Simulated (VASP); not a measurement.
SnO₂ (rutile): the LDA highest Γ mode (no LO-TO splitting) against the volume, with shape and ions relaxed at each volume within the rutile symmetry (under strong compression real SnO₂ turns to the CaCl₂-type structure, which is not followed here); LDA's own equilibrium is at 11.912 Å³/atom. VASP (PAW), 520 eV cut-off, 8×8×11 Γ-centred mesh, Gaussian smearing of 0.010 eV, potentials Sn_d O.  Unless said otherwise, spin-orbit coupling is left out, though it shifts the bands of the heavy elements here. The 8×8×11 mesh holds from 11.912 Å³/atom upwards; smaller volumes have a 6×6×8 mesh. Fit ln ω as a straight line in ln V.

```json
[
 {"V (Å³/atom)": "10.84", "ln(ω/cm⁻¹)": "6.7807"},
 {"V (Å³/atom)": "11.197", "ln(ω/cm⁻¹)": "6.7298"},
 {"V (Å³/atom)": "11.555", "ln(ω/cm⁻¹)": "6.6787"},
 {"V (Å³/atom)": "11.912", "ln(ω/cm⁻¹)": "6.6275"},
 {"V (Å³/atom)": "12.269", "ln(ω/cm⁻¹)": "6.5778"},
 {"V (Å³/atom)": "12.627", "ln(ω/cm⁻¹)": "6.5284"}
]
```

### Question
Fit the rows as the text says and predict the value at 10.483.

### Answer
The slope is -1.66, a mode Grüneisen parameter of 1.66. The line misses the rows by up to 0.0020 and gives 6.8382 at 10.483. The run gave 6.8322, -0.0060 from the line.

Left out are failed runs and those whose mesh is unfit for this quantity.

The compound is SnO2 in the rutile structure.
